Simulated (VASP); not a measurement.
OSZICAR of a VASP run on Bi2Se3:

### OSZICAR
```
       N       E                     dE             d eps       ncg     rms          rms(c)
DAV:   1    -0.403550410712E+02   -0.40355E+02   -0.23318E-03  2722   0.528E-01    0.259E-02
DAV:   2    -0.403550149988E+02    0.26072E-04   -0.18441E-04  3184   0.308E-01    0.242E-02
DAV:   3    -0.403549558937E+02    0.59105E-04   -0.17091E-05  2693   0.195E-01    0.345E-03
DAV:   4    -0.403549590113E+02   -0.31175E-05   -0.35872E-05  2410   0.480E-02    0.323E-03
DAV:   5    -0.403549590613E+02   -0.50060E-07   -0.53767E-07  1596   0.520E-03
   1 F= -.43947578E+02 E0= -.43947578E+02  d E =-.394137E-12
```

### Question
Which electronic solver shows in the log?

### Answer
It is blocked Davidson (ALGO = Normal, or the opening steps of other solvers). The INCAR had ALGO = Normal.

### Question
Can the final energy be trusted as converged?

### Answer
The run converged. It stopped with EDIFF = 1E-6, NELM = 100 (PBE GGA with D3 dispersion (Becke-Johnson damping), plane waves, VASP's PBE PAW potentials (set 64)).

The cell is a sheet with vacuum, built from Bi2Se3 (tetradymite).
